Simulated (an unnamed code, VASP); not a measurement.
Two plane-wave programs on ScBPd3

```
Pd Sc B
1.0
     4.05263    0.00000    0.00000
     0.00000    4.05263    0.00000
     0.00000    0.00000    4.05263
Pd Sc B
3 1 1
Direct
  0.00000 0.50000 0.50000
  0.50000 0.00000 0.50000
  0.50000 0.50000 0.00000
  0.00000 0.00000 0.00000
  0.50000 0.50000 0.50000
```

Alike in both runs: task single point; functional PBE; k mesh 8 × 8 × 8; no spin polarisation.

|  | VASP | unnamed code |
| --- | --- | --- |
| version | VASP 6.6.1 | unnamed code |
| potentials or method | VASP PAW PBE potentials, release 64 (Pd, Sc_sv, B) | PAW plane waves |
| plane-wave cutoff (eV) | 520 | 420 |
| occupations | fermi-dirac, width 0.1 eV | fermi-dirac |
| valence electrons in the cell | 44 | 68 |

```tsv
	VASP	unnamed code	unnamed code less VASP
pressure (GPa)	26.4	26.1	-0.24
```

The two sets of potentials don't hold the same shells in valence.

Caveats: so large a pressure means that the cell lies far from this level's equilibrium, or that cutoff or potentials fall short (VASP).
